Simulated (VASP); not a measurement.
Level of theory: PBE GGA, VASP's PBE PAW potentials (set 64) (plane waves; VASP).

VASP ran on this input.

POSCAR:
```
Pt, (111) planes slid
1
    2.7718590000     0.0000000000     0.0000000000
   -1.3859290000     2.4005000000     0.0000000000
   -0.3464820000    -0.2000420000    20.3689170000
Pt
9
Direct
  0.0000170000   0.0000080000   0.0001000000
  0.6852020000   0.3426010000   0.1112110000
  0.3703870000   0.6851940000   0.2223220000
  0.0555720000   0.0277860000   0.3334330000
  0.7407570000   0.3703790000   0.4445440000
  0.4259430000   0.7129710000   0.5556560000
  0.1111280000   0.0555640000   0.6667670000
  0.7963130000   0.3981560000   0.7778780000
  0.4814980000   0.7407490000   0.8889890000
```

**INCAR**
```
ALGO = Normal
EDIFF = 1E-5
EDIFFG = -0.03
ENCUT = 400
GGA = PE
IBRION = 2
ISIF = 2
ISMEAR = 1
LASPH = .TRUE.
LCHARG = .FALSE.
LMAXMIX = 6
LREAL = Auto
LWAVE = .TRUE.
NELM = 100
NELMIN = 4
NSW = 0
PREC = Normal
SIGMA = 0.1
SYMPREC = 1E-4
SYSTEM = Pt, (111) planes slid
```

### KPOINTS
```
Automatic mesh
0
Gamma
14 14 2
0 0 0
```

POTCAR, in this order: Pt (PBE.64 set). Program: vasp_std.

Output

OSZICAR:
```
       N       E                     dE             d eps       ncg     rms          rms(c)
DAV:   1     0.506058293963E+03    0.50606E+03   -0.39398E+04 12568   0.130E+03
DAV:   2    -0.381311771304E+02   -0.54419E+03   -0.51891E+03 13718   0.313E+02
DAV:   3    -0.576779045995E+02   -0.19547E+02   -0.18480E+02 13830   0.554E+01
DAV:   4    -0.580186730208E+02   -0.34077E+00   -0.33912E+00 13424   0.711E+00
DAV:   5    -0.580252772160E+02   -0.66042E-02   -0.66019E-02 13660   0.918E-01    0.390E+01
DAV:   6    -0.550890236335E+02    0.29363E+01   -0.67023E+00 12852   0.128E+01    0.210E+01
DAV:   7    -0.848804611383E+02   -0.29791E+02   -0.68141E+01 17604   0.729E+01    0.485E+01
DAV:   8    -0.566792364008E+02    0.28201E+02   -0.51395E+01 17168   0.364E+01    0.157E+01
DAV:   9    -0.554096263302E+02    0.12696E+01   -0.98004E+00 13268   0.169E+01    0.116E+01
DAV:  10    -0.563363319179E+02   -0.92671E+00   -0.11645E+01 13994   0.166E+01    0.155E+01
DAV:  11    -0.548220013014E+02    0.15143E+01   -0.53966E+00 13452   0.108E+01    0.494E+00
DAV:  12    -0.547029259164E+02    0.11908E+00   -0.11634E+00 13676   0.559E+00    0.352E+00
DAV:  13    -0.546488032850E+02    0.54123E-01   -0.28118E-01 13738   0.277E+00    0.143E+00
DAV:  14    -0.546451854547E+02    0.36178E-02   -0.10958E-02 13238   0.606E-01    0.129E+00
DAV:  15    -0.546445231469E+02    0.66231E-03   -0.61093E-03 13600   0.441E-01    0.101E+00
DAV:  16    -0.546453504459E+02   -0.82730E-03   -0.17555E-02 13698   0.710E-01    0.979E-01
DAV:  17    -0.546453302344E+02    0.20211E-04   -0.97506E-04 13258   0.158E-01    0.943E-01
DAV:  18    -0.546417833089E+02    0.35469E-02   -0.33055E-03 14140   0.302E-01    0.483E-01
DAV:  19    -0.546408977317E+02    0.88558E-03   -0.10142E-03 13488   0.180E-01    0.300E-01
DAV:  20    -0.546406928953E+02    0.20484E-03   -0.13630E-04 12256   0.595E-02    0.227E-01
DAV:  21    -0.546406100677E+02    0.82828E-04   -0.26852E-05  7542   0.261E-02    0.190E-01
DAV:  22    -0.546404381994E+02    0.17187E-03   -0.24064E-04  8868   0.814E-02    0.628E-02
DAV:  23    -0.546404138125E+02    0.24387E-04   -0.81797E-05  8698   0.465E-02    0.150E-02
DAV:  24    -0.546404148273E+02   -0.10148E-05   -0.90847E-06  6534   0.159E-02
   1 F= -.54640415E+02 E0= -.54639708E+02  d E =-.212095E-02
```

OUTCAR:
```
------------------------ aborting loop because EDIFF is reached ----------------------------------------
  FORCE on cell =-STRESS in cart. coord.  units (eV):
  Direction    XX          YY          ZZ          XY          YZ          ZX
  --------------------------------------------------------------------------------------
  Total        8.2149279      7.9181169     10.0883154      0.2570456      0.6759050      1.1707030
  in kB       97.1121473     93.6034183    119.2582548      3.0386448      7.9901594     13.8393763
  external PRESSURE =     103.3246068 kB  Pullay stress =       0.0000000 kB
  volume of cell :      135.53
      direct lattice vectors                 reciprocal lattice vectors
     2.771859000  0.000000000  0.000000000     0.360768712  0.208289864  0.008182398
    -1.385929000  2.400500000  0.000000000     0.000000000  0.416579879  0.004091208
    -0.346482000 -0.200042000 20.368917000     0.000000000  0.000000000  0.049094412
 POSITION                                       TOTAL-FORCE (eV/Angst)
 -----------------------------------------------------------------------------------
      0.00000     -0.00000      0.00204         0.550433      0.317792      0.552514
      1.38593      0.80017      2.26525        -0.053512     -0.030895      0.061048
     -0.00000      1.60033      4.52846         0.016265      0.009391     -0.001090
     -0.00000     -0.00000      6.79167         0.018143      0.010475      0.002753
      1.38593      0.80017      9.05488         0.000000     -0.000000      0.000000
      0.00000      1.60033     11.31811        -0.018143     -0.010475     -0.002753
      0.00000     -0.00000     13.58132        -0.016265     -0.009391      0.001090
      1.38593      0.80017     15.84453         0.053512      0.030895     -0.061048
      0.00000      1.60033     18.10774        -0.550433     -0.317792     -0.552514
 -----------------------------------------------------------------------------------
    total drift:                               -0.000166      0.000387      0.002062
  FREE ENERGIE OF THE ION-ELECTRON SYSTEM (eV)
  ---------------------------------------------------
  free  energy   TOTEN  =       -54.6404148273 eV

  energy  without entropy=      -54.6382938737  energy(sigma->0) =      -54.63970784
```
(Selected blocks of OUTCAR.)

The cell is a supercell, built from Pt (fcc). VASP warned that the highest band is occupied, so more bands are needed.
